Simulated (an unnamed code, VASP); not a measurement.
**GaSi3C3N in two plane-wave programs**

One calculation is typed for both programs; each brings its own data sets. How far apart do they land? The cell is generated by rule, not measured, and may not be a known phase. The cell is taken from a series of runs on this material, whose earlier steps may have relaxed, scaled, displaced or heated it; both programs get it as it stands.

Method: plane waves, with VASP 6.6.1 beside it; PBEsol, in the unnamed code.

The structure was built from a prototype and need not be the compound's stable phase.

## 1. The structure

Symmetry: P3m1, No. 156, trigonal system. Conventional cell: a = 3.107 Å, b = 3.107 Å, c = 10.170 Å, α = 90.00°, β = 90.00°, γ = 120.00°. Nearest to C lie 4 Si at 1.90 to 1.91 Å. C has 4 Si at 1.90 to 1.91 Å nearest. Nearest to C lie 3 Ga at 1.90 Å and 1 Si at 1.91 Å. Nearest to Ga lie 3 C at 1.90 Å and 1 N at 1.91 Å. N has 3 Si at 1.90 Å and 1 Ga at 1.91 Å nearest. Nearest to Si lie 3 N at 1.90 Å and 1 C at 1.91 Å. Farther neighbours and most contacts between anions are not listed.

Structure file:

```cif
data_structure
_symmetry_space_group_name_H-M 'P3m1'
_symmetry_Int_Tables_number 156
_cell_length_a 3.1075
_cell_length_b 3.1075
_cell_length_c 10.1700
_cell_angle_alpha 90.000
_cell_angle_beta 90.000
_cell_angle_gamma 120.000
_cell_volume 85.05
loop_
_atom_site_label
_atom_site_type_symbol
_atom_site_symmetry_multiplicity
_atom_site_Wyckoff_symbol
_atom_site_fract_x
_atom_site_fract_y
_atom_site_fract_z
_atom_site_occupancy
C1 C 1 c 0.66667 0.33333 0.43750 1
C2 C 1 b 0.33333 0.66667 0.68750 1
C3 C 1 c 0.66667 0.33333 0.93750 1
Ga1 Ga 1 b 0.33333 0.66667 0.00000 1
N1 N 1 b 0.33333 0.66667 0.18750 1
Si1 Si 1 c 0.66667 0.33333 0.25000 1
Si2 Si 1 b 0.33333 0.66667 0.50000 1
Si3 Si 1 c 0.66667 0.33333 0.75000 1
```

## 2. The unnamed code: single point, PBEsol

The unnamed code runs on its default PAW (the set named soft_2) files.

A single point takes one fixed geometry, so differences don't come from the geometry; what else differs is listed under the comparison.

The input, input.yaml:

```yaml
crystal:
  lattice:
    - [3.1075, 0.0, 0.0]
    - [-1.55375, 2.69117, 0.0]
    - [0.0, 0.0, 10.17]
  atoms:
    - { symbol: C, position: [0.666667, 0.333333, 0.4375] }
    - { symbol: C, position: [0.333333, 0.666667, 0.6875] }
    - { symbol: C, position: [0.666667, 0.333333, 0.9375] }
    - { symbol: Ga, position: [0.333333, 0.666667, 0.0] }
    - { symbol: "N", position: [0.333333, 0.666667, 0.1875] }
    - { symbol: Si, position: [0.666667, 0.333333, 0.25] }
    - { symbol: Si, position: [0.333333, 0.666667, 0.5] }
    - { symbol: Si, position: [0.666667, 0.333333, 0.75] }
kpoints:
  mp_grid: { grid: [6, 6, 2] }
hamiltonian:
  xc: pbesol
scf:
  occupations: { method: gaussian, width: 0.1 }
output:
  forces: true
  stress: true
  eigenvalues: true
```

The run is started by

```console
> dft run input.yaml --threads 8 --pin off --max-ram 14336MiB --backend cpu --events-out ev --progress --plain --runs-dir out
```

Numbers of over 12 decimals in the logs are rounded to 6 here.

The log of the run:

```text
Warning: the atoms were moved onto the symmetric positions of the space group found under crystal.symmetry.tolerance 1.0e-5 (fractional; no operation is sought that the atoms, as they stand in a round, miss by more than twice it, and no atom is moved by as much as it), and the run uses the moved positions. Before a round's move an operation carried an atom to 3.11e-6 Å from where it should land, the largest such dist [...]
Engine: dft, x86_64-unknown-linux-gnu
Pseudopotentials: kind: paw
Pseudopotential: C, paw, valence charge 4, recommended cutoff 420 eV (normal), C.paw
Pseudopotential: Ga, paw, valence charge 13, recommended cutoff 420 eV (normal), Ga.paw
Pseudopotential: N, paw, valence charge 5, recommended cutoff 420 eV (normal), N.paw
Pseudopotential: Si, paw, valence charge 4, recommended cutoff 420 eV (normal), Si.paw
Functional definition: PBEsol
  exchange = pbesol_x
  correlation = pbesol_c
Crystal: 8 atoms, lattice volume = 85.050 Å³
Basis set: ecut = 420 eV, 1653 PW (Γ), exchange–correlation on 48×48×144 points (8 copies of the dense FFT grid, shifted against one another)
Bands: 29, of which v1, the nominal top of the filled ones, is band 21 counted from 1 (20 counted from 0)
Symmetry: 6 space group operations
Space group: P3m1 (ITA 156), of the structure as read, at distance tolerance 4.4e-5 Å
k-points: 14 of 72 (time reversal used)
Non-local potential: C, projectors of the file, l = 0: 2, l = 1: 2, l = 2: 1
Non-local potential: Ga, projectors of the file, l = 0: 2, l = 1: 2, l = 2: 3, l = 3: 1
Non-local potential: N, projectors of the file, l = 0: 2, l = 1: 2, l = 2: 1
Non-local potential: Si, projectors of the file, l = 0: 2, l = 1: 2, l = 2: 2
PAW form: soft (Blöchl's): semilocal exchange-correlation on the pseudo side does not see the compensation charge
PAW frozen core: C, regenerated for the run's functional, and the local potential with it (the file was generated under x = pbe(κ = 0.804, μ = 0.219515), c = pbe(β = 0.066725))
PAW frozen core: Ga, regenerated for the run's functional, and the local potential with it (the file was generated under x = pbe(κ = 0.804, μ = 0.219515), c = pbe(β = 0.066725))
PAW frozen core: N, regenerated for the run's functional, and the local potential with it (the file was generated under x = pbe(κ = 0.804, μ = 0.219515), c = pbe(β = 0.066725))
PAW frozen core: Si, regenerated for the run's functional, and the local potential with it (the file was generated under x = pbe(κ = 0.804, μ = 0.219515), c = pbe(β = 0.066725))
PAW one-centre angular grid: C, 110 points (default); XC on 64 Gauss nodes
PAW one-centre angular grid: Ga, 590 points (default); XC on 64 Gauss nodes
PAW one-centre angular grid: N, 110 points (default); XC on 64 Gauss nodes
PAW one-centre angular grid: Si, 110 points (default); XC on 64 Gauss nodes
Initial density: superposition of atomic densities (neutral atoms: chi_scale 0, normalization atom), corrected by the library's trained network
Initial wavefunctions: pseudopotential atomic-orbital guess
Functional: x = pbesol(κ = 0.804, μ = 0.123457), c = pbesol(β = 0.046)
SCF iter   1: F=—  HF=-6726.970413 eV  |F-HF|=—  |Δ(HF+E_count)|=         —  Δρ=1.28e-2  dr2=2.24e-1  ethr=1.77e-3  ⟨swp⟩=6.2  Hψ=2084  notcnv=0  defer=7
preconditioner: auto → Kerker (q_TF=auto, 2.426 Å⁻¹)  [metal: Δε(μ)=0.038 eV  Ē_g=13.208 eV  σ=0.100 eV  W_gap=0.21  n_scr=24 (ndim 8)  ℏωp=26.1 eV  f_vac=0.000  D(μ)=3.01/eV (n_scr^D=26)]
SCF iter   2: F=—  HF=-6726.935006 eV  |F-HF|=—  |Δ(HF+E_count)|=   3.54e-2  Δρ=5.89e-3  dr2=6.53e-2  ethr=5.34e-4  ⟨swp⟩=1.2  Hψ=523  notcnv=0  defer=7
SCF iter   3: F=—  HF=-6726.922711 eV  |F-HF|=—  |Δ(HF+E_count)|=   1.23e-2  Δρ=1.39e-3  dr2=1.11e-2  ethr=1.55e-4  ⟨swp⟩=2.7  Hψ=614  notcnv=0  defer=7
SCF iter   4: F=—  HF=-6726.921793 eV  |F-HF|=—  |Δ(HF+E_count)|=   9.18e-4  Δρ=1.16e-3  dr2=5.92e-3  ethr=2.65e-5  ⟨swp⟩=2.0  Hψ=451  notcnv=0  defer=7
SCF iter   5: F=—  HF=-6726.920653 eV  |F-HF|=—  |Δ(HF+E_count)|=   1.14e-3  Δρ=5.31e-4  dr2=2.10e-3  ethr=1.41e-5  ⟨swp⟩=2.0  Hψ=476  notcnv=0  defer=7
SCF iter   6: F=—  HF=-6726.920299 eV  |F-HF|=—  |Δ(HF+E_count)|=   3.55e-4  Δρ=2.42e-4  dr2=3.44e-4  ethr=5.01e-6  ⟨swp⟩=2.0  Hψ=402  notcnv=0  defer=7
SCF iter   7: F=—  HF=-6726.920248 eV  |F-HF|=—  |Δ(HF+E_count)|=   5.13e-5  Δρ=1.11e-4  dr2=4.06e-5  ethr=8.20e-7  ⟨swp⟩=2.0  Hψ=434  notcnv=0  defer=7
SCF iter   8: F=—  HF=-6726.920280 eV  |F-HF|=—  |Δ(HF+E_count)|=   3.24e-5  Δρ=4.10e-5  dr2=4.62e-6  ethr=9.67e-8  ⟨swp⟩=1.9  Hψ=575  notcnv=0  defer=30
SCF iter   9: F=—  HF=-6726.920279 eV  |F-HF|=—  |Δ(HF+E_count)|=   6.55e-7  Δρ=1.10e-5  dr2=7.35e-7  ethr=1.10e-8  ⟨swp⟩=2.3  Hψ=622  notcnv=0  defer=30
SCF iter  10: F=—  HF=-6726.920279 eV  |F-HF|=—  |Δ(HF+E_count)|=   1.41e-7  Δρ=4.82e-6  dr2=1.48e-7  ethr=1.75e-9  ⟨swp⟩=2.4  Hψ=520  notcnv=0  defer=30
SCF iter  11: F=-6726.920279 eV  HF=-6726.920279 eV  |F-HF|=1.22e-8  |Δ(HF+E_count)|=   2.27e-8  Δρ=2.15e-6  dr2=1.53e-8  ethr=2.38e-10  ⟨swp⟩=9.9  Hψ=1639  notcnv=0
SCF 1 converged in 11 iterations: F = -6726.920279 eV  dr2 = 1.53e-8
  greatest PAW one-centre occupation: 0.995 electrons in one spin orbital (limit 2), on the Ga atom at site 3 (counted from 0), in its partial waves of l = 2
SCF converged after 11 iterations
Free energy (F): -6726.920279 eV
Harris-Foulkes:  -6726.920279 eV  (|F-HF|=1.22e-8)
Internal energy: -6726.905678 eV  (E = F + TS)
E sigma→0 (E₀):  -6726.912978 eV
Entropy (-TS):   -0.014601 eV (-1.825 meV/atom)
Fermi energy:    11.420216 eV
--- Per-component energies (eV) ---
  E_band       = 81.446090
  E_kinetic    = 650.355668
  E_local      = -3414.918259  (includes V_loc(G=0)·N_el)
  E_nonlocal   = 626.707890
  E_hartree    = 1568.559870
  E_xc         = -441.976480
  E_vxc        = -461.772486  (∫ρ·V_xc dr)
  E_paw        = -3853.488121  (= ΣΔE_a)
  E_vpaw       = -456.044512  (= ΣTr[D̂ρ^β])
  E_aug_tail   = 0.000010  (compensation charges beyond the density's cutoff)
  E_ewald      = -1863.195316
  E_core_change = 1.049060  (= ΣΔE_core)
  E_smearing   = -0.014601  (= −TS)
  E_closure    = 0.000000  (closes the sum)
  Σ components = -6726.920279   (vs F -6726.920279, Δ=0.00e0)
--- Forces (eV/Å), atoms counted from 1 ---
  atom   1  C      0.00000000    -0.00000000    -1.22416535
  atom   2  C      0.00000000     0.00000000    -0.89854321
  atom   3  C      0.00000000     0.00000000    -1.16592097
  atom   4  Ga    -0.00000000    -0.00000000    -2.23523507
  atom   5  N      0.00000000     0.00000000     3.08148333
  atom   6  Si     0.00000000    -0.00000000     0.28148453
  atom   7  Si     0.00000000     0.00000000     0.87835445
  atom   8  Si     0.00000000    -0.00000000     1.28253453
  max |Σ_I F_I| component: 7.75e-6 eV/Å
--- Stress (GPa, compression-positive) ---
        0.963178      -0.000000      -0.000000
        0.000000       0.963178      -0.000000
       -0.000000      -0.000000      -0.191111
  P = ⅓ Tr σ = 0.5784 GPa (5.784 kbar)
--- Band table (eV; the first three rows and the last of 14) ---
  k-point 0: bands = [... 17 lower, 9.4646, 9.5329, 11.0596, 11.9747, 11.9747, 14.4497, 15.3999, 15.3999, ... 4 higher]
  k-point 1: bands = [... 17 lower, 9.4710, 9.4710, 11.3654, 11.9729, 11.9729, 14.4870, 15.3827, 15.3827, ... 4 higher]
  k-point 2: bands = [... 17 lower, 8.9849, 9.1541, 10.1595, 11.4278, 12.2044, 14.1135, 14.6069, 15.7423, ... 4 higher]
  k-point 13: bands = [... 17 lower, 6.3891, 6.9232, 7.3420, 8.1177, 12.3070, 14.1075, 15.1667, 15.2751, ... 4 higher]
```

Elapsed: 0.77 s, on 8 threads of Intel Xeon Platinum 8488C (Sapphire Rapids), shared host; peak memory 0.45 GiB.

The run ends at a pressure of 0.58 GPa, with forces up to 3.1 eV/Å.

## 3. VASP: single point, PBEsol

The same cell, functional, mesh and smearing now go to VASP, with its own data sets.

Lines of VASP's logs that name or quote its potential files are left out.

The input, INCAR:

```
SYSTEM = GaSi3C3N
PREC = Accurate
ENCUT = 600
EDIFF = 1E-06
NELM = 120
ISMEAR = 0
SIGMA = 0.1
LREAL = .FALSE.
ALGO = Normal
GGA = PS
NBANDS = 29
LORBIT = 11
LWAVE = .FALSE.
LCHARG = .FALSE.
ISIF = 2
LASPH = .TRUE.
GGA_COMPAT = .FALSE.
KPAR = 2
```

The input, POSCAR:

```
GaSi3C3N
1.0
    3.1075000000      0.0000000000      0.0000000000
   -1.5537500000      2.6911700000      0.0000000000
    0.0000000000      0.0000000000     10.1700000000
C Ga N Si
3 1 1 3
Direct
    0.6666663333      0.3333336667      0.4375000000
    0.3333330000      0.6666670000      0.6875000000
    0.6666663333      0.3333336667      0.9375000000
    0.3333330000      0.6666670000      0.0000000000
    0.3333330000      0.6666670000      0.1875000000
    0.6666663333      0.3333336667      0.2500000000
    0.3333330000      0.6666670000      0.5000000000
    0.6666663333      0.3333336667      0.7500000000
```

The input, KPOINTS:

```
Automatic mesh
0
Gamma
6 6 2
0 0 0
```

Potentials, in the order of the species: C, Ga_d, N and Si (PBE family, release 64).

The run is started by

```console
> mpirun -np 2 vasp_std
```

The log of the run:

```text
[banner, memory and clock lines left out]
running    2 mpi-ranks, on    1 nodes
 distrk:  each k-point on    1 cores,    2 groups
 distr:  one band on    1 cores,    1 groups

 POSCAR found type information on POSCAR C GaN Si
 POSCAR found :  4 types and       8 ions
|                                                                             |
|               ----> ADVICE to this user running VASP <----                  |
|                                                                             |
|     You enforced a specific xc type in the INCAR file but a different       |
|     [... a line on the potential file left out ...]
|     I HOPE YOU KNOW WHAT YOU ARE DOING!                                     |
|                                                                             |

 LDA part: xc-table for (Slater+PW92), standard interpolation
 POSCAR, INCAR and KPOINTS ok, starting setup
 FFT: planning ... GRIDC
 FFT: planning ... GRID_SOFT
 FFT: planning ... GRID
 WAVECAR not read
 entering main loop
       N       E                     dE             d eps       ncg     rms          rms(c)
DAV:   1     0.340470999432E+03    0.34047E+03   -0.20832E+04   870   0.199E+03
DAV:   2    -0.164892445239E+02   -0.35696E+03   -0.33536E+03   891   0.520E+02
DAV:   3    -0.647104899103E+02   -0.48221E+02   -0.47369E+02   908   0.138E+02
DAV:   4    -0.671764587039E+02   -0.24660E+01   -0.24542E+01  1083   0.334E+01
DAV:   5    -0.672334254316E+02   -0.56967E-01   -0.56857E-01  1099   0.479E+00    0.164E+01
DAV:   6    -0.588544932226E+02    0.83789E+01   -0.23160E+01  1166   0.376E+01    0.685E+00
DAV:   7    -0.590324913917E+02   -0.17800E+00   -0.49191E+00  1040   0.112E+01    0.393E+00
DAV:   8    -0.589665698420E+02    0.65922E-01   -0.10175E+00  1104   0.739E+00    0.250E+00
DAV:   9    -0.588675849462E+02    0.98985E-01   -0.16305E-01  1062   0.415E+00    0.102E+00
DAV:  10    -0.588527446481E+02    0.14840E-01   -0.72610E-02  1342   0.193E+00    0.439E-01
DAV:  11    -0.588513855503E+02    0.13591E-02   -0.24633E-02  1243   0.191E+00    0.331E-01
DAV:  12    -0.588486318154E+02    0.27537E-02   -0.47473E-03  1198   0.835E-01    0.128E-01
DAV:  13    -0.588486596220E+02   -0.27807E-04   -0.98420E-04  1008   0.210E-01    0.686E-02
DAV:  14    -0.588485820751E+02    0.77547E-04   -0.21832E-04  1158   0.119E-01    0.211E-02
DAV:  15    -0.588485797421E+02    0.23330E-05   -0.48942E-05   974   0.449E-02    0.997E-03
DAV:  16    -0.588485809184E+02   -0.11762E-05   -0.38736E-06   932   0.125E-02    0.101E-02
DAV:  17    -0.588485787861E+02    0.21322E-05   -0.59323E-06   872   0.227E-02    0.413E-03
DAV:  18    -0.588485783781E+02    0.40801E-06   -0.81764E-07   576   0.942E-03
   1 F= -.58848578E+02 E0= -.58841223E+02  d E =-.147101E-01
```

Hardware: 2 MPI ranks of Intel Xeon Platinum 8488C (Sapphire Rapids), shared host.

OUTCAR, selected parts (step 3):

```text
ion  position               nearest neighbor table
   1  0.667  0.333  0.438-   7 1.90   7 1.90   7 1.90   6 1.91
   2  0.333  0.667  0.688-   8 1.90   8 1.90   8 1.90   7 1.91
   3  0.667  0.333  0.938-   4 1.90   4 1.90   4 1.90   8 1.91
   4  0.333  0.667  0.000-   3 1.90   3 1.90   3 1.90   5 1.91
   5  0.333  0.667  0.188-   6 1.90   6 1.90   6 1.90   4 1.91
   6  0.667  0.333  0.250-   5 1.90   5 1.90   5 1.90   1 1.91   7 3.11   7 3.11   7 3.11
   7  0.333  0.667  0.500-   1 1.90   1 1.90   1 1.90   2 1.91   8 3.11   6 3.11   8 3.11   6 3.11
                             6 3.11   8 3.11
   8  0.667  0.333  0.750-   2 1.90   2 1.90   2 1.90   3 1.91   7 3.11   7 3.11   7 3.11

  LATTYP: Found a hexagonal cell.
 ALAT       =     3.1075000000
 C/A-ratio  =     3.2727272727

 Subroutine GETGRP returns: Found  6 space group operations
 (whereof  6 operations were pure point group operations)

The static configuration has the point symmetry C_3v.

 Found     14 irreducible k-points:

   k-points           NKPTS =     14   k-points in BZ     NKDIM =     14   number of bands    NBANDS=     29

   dimension x,y,z NGX =    28 NGY =   28 NGZ =   84
   dimension x,y,z NGXF=    56 NGYF=   56 NGZF=  168

   ENCUT  =  600.0 eV  44.10 Ry    6.64 a.u.   6.21  6.21 20.31*2*pi/ulx,y,z

   NELECT =      42.0000    total number of electrons

 k-points in reciprocal lattice and weights: Automatic mesh
   0.00000000  0.00000000  0.00000000       0.014
   0.16666667 -0.00000000  0.00000000       0.083
   0.33333333 -0.00000000  0.00000000       0.083
   0.50000000  0.00000000  0.00000000       0.042
   0.16666667  0.16666667  0.00000000       0.083
   0.33333333  0.16666667  0.00000000       0.167
   0.33333333  0.33333333  0.00000000       0.028
   0.00000000  0.00000000  0.50000000       0.014
   0.16666667 -0.00000000  0.50000000       0.083
[...]
0.33333333  0.16666667  0.50000000       0.167
   0.33333333  0.33333333  0.50000000       0.028

 average (electrostatic) potential at core
       1 -46.3055       2 -45.3415       3 -44.5292       4 -60.3012       5 -62.1054
       6 -82.7593       7 -81.1598       8 -80.2506

 E-fermi :   9.2507

 k-point     1 :       0.0000    0.0000    0.0000
  band No.  band energies     occupation
    ...
     16       6.2173      2.00000
     17       7.2969      2.00000
     18       7.2969      2.00000
     19       7.3639      2.00000
     20       8.8945      2.00000
     21       9.8072      0.00000
     22       9.8072      0.00000
     23      12.2925      0.00000
     24      13.2256      0.00000
     25      13.2257      0.00000
    ...

 k-point     2 :       0.1667   -0.0000    0.0000
  band No.  band energies     occupation
    ...
     17       5.6661      2.00000
     18       6.8168      2.00000
     19       6.9860      2.00000
     20       7.9925      2.00000
     21       9.2597      0.89858
     22      10.0375      0.00000
     23      11.9425      0.00000
     24      12.4388      0.00000
     25      13.5734      0.00000
     26      13.9762      0.00000
    ...

 k-point     3 :       0.3333   -0.0000    0.0000
  band No.  band energies     occupation
    ...
     17       4.8387      2.00000
     18       5.1682      2.00000
     19       6.0356      2.00000
     20       6.1997      2.00000
     21       8.3284      2.00000
     22       9.4213      0.01584
     23      10.8550      0.00000
     24      11.8728      0.00000
     25      12.4907      0.00000
     26      13.3621      0.00000
    ...

  Total        0.5073678      0.5073663     -0.0568149      0.0000000      0.0000000      0.0000000
  in kB        9.5578506      9.5578226     -1.0702850      0.0000000      0.0000000      0.0000000
  external PRESSURE =       6.0151294 kB  Pullay stress =       0.0000000 kB

  energy-cutoff  :      600.00
  volume of cell :       85.05
      direct lattice vectors                 reciprocal lattice vectors
     3.107500000  0.000000000  0.000000000     0.321802092  0.185792796  0.000000000
    -1.553750000  2.691170000  0.000000000     0.000000000  0.371585593  0.000000000
     0.000000000  0.000000000 10.170000000     0.000000000  0.000000000  0.098328417

 POSITION                                       TOTAL-FORCE (eV/Angst)
 -----------------------------------------------------------------------------------
      1.55375      0.89706      4.44937         0.000000     -0.000000     -1.215080
     -0.00000      1.79411      6.99188        -0.000000      0.000000     -0.891300
      1.55375      0.89706      9.53438        -0.000000      0.000000     -1.110422
     -0.00000      1.79411      0.00000        -0.000000      0.000000     -2.246042
     -0.00000      1.79411      1.90687         0.000000     -0.000000      3.039560
      1.55375      0.89706      2.54250        -0.000000     -0.000000      0.279857
     -0.00000      1.79411      5.08500        -0.000000     -0.000000      0.871150
      1.55375      0.89706      7.62750        -0.000000     -0.000000      1.272277
 -----------------------------------------------------------------------------------
    total drift:                                0.002803     -0.001757      0.000204

  FREE ENERGIE OF THE ION-ELECTRON SYSTEM (eV)
  ---------------------------------------------------
  free  energy   TOTEN  =       -58.8485783781 eV

  energy  without entropy=      -58.8338682308  energy(sigma->0) =      -58.84122330

 total charge
# of ion       s       p       d       tot
------------------------------------------
    1        0.830   1.668   0.000   2.498
    2        0.830   1.672   0.000   2.502
    3        0.844   1.631   0.000   2.475
    4        0.885   1.129  10.191  12.205
    5        1.241   2.513   0.000   3.754
    6        0.700   0.829   0.000   1.528
    7        0.711   0.947   0.000   1.658
    8        0.707   0.943   0.000   1.650
--------------------------------------------------
tot          6.748  11.332  10.191  28.270

[... 3 further parts left out ...]
```

The run ends at a pressure of 0.60 GPa, with forces up to 3.0 eV/Å.

## 4. Side by side

Known differences besides the potentials themselves: the cutoff is 420 eV in the unnamed code and 600 eV in VASP; the unnamed code makes its cores anew for this functional, VASP keeps those of its PBE data sets. Total energies have different zeros and are not compared.

Both answers:

| quantity | unnamed code | VASP | difference |
| --- | --- | --- | --- |
| pressure (GPa) | 0.58 | 0.60 | -0.02 |

Forces (eV/Å; atoms numbered as in POSCAR):

| atom | unnamed code x, y, z | VASP x, y, z |
| --- | --- | --- |
| C1 | 0.000, 0.000, -1.224 | 0.000, 0.000, -1.215 |
| C2 | 0.000, 0.000, -0.899 | 0.000, 0.000, -0.891 |
| C3 | 0.000, 0.000, -1.166 | 0.000, 0.000, -1.110 |
| Ga4 | 0.000, 0.000, -2.235 | 0.000, 0.000, -2.246 |
| N5 | 0.000, 0.000, 3.081 | 0.000, 0.000, 3.040 |
| Si6 | 0.000, 0.000, 0.281 | 0.000, 0.000, 0.280 |
| Si7 | 0.000, 0.000, 0.878 | 0.000, 0.000, 0.871 |
| Si8 | 0.000, 0.000, 1.283 | 0.000, 0.000, 1.272 |

The forces differ by 15 meV/Å r.m.s., which is 1.6 % of the r.m.s. force of 0.918 eV/Å (both taken over all components).

## 5. Summary of results

| Item | Value |
| --- | --- |
| r.m.s. force difference (single point, PBEsol) | 1.6 % of the r.m.s. force |

In words: The r.m.s. force difference is 1.6 % of the r.m.s. force (single point, PBEsol), within the 3 % picked in this series as the mark of a large difference. Such differences can come from data sets, numerical settings and the points named under the comparisons, not from the functional's error against experiment.

[Lines on the potential files, build, host, timing and source positions are cut from VASP's logs without a mark.]

[Logs are printed without paths, hosts, clocks, repeated set-up lines and the standing remarks that a program may print on its own settings, such as how far it seeks lower states.]

[Hosts, paths, dates, database ids (printed as entryN), source tags and the programs' standing remarks are cut or masked in the printed files.]

[VASP runs that did not converge can be left out without a line of their own.]
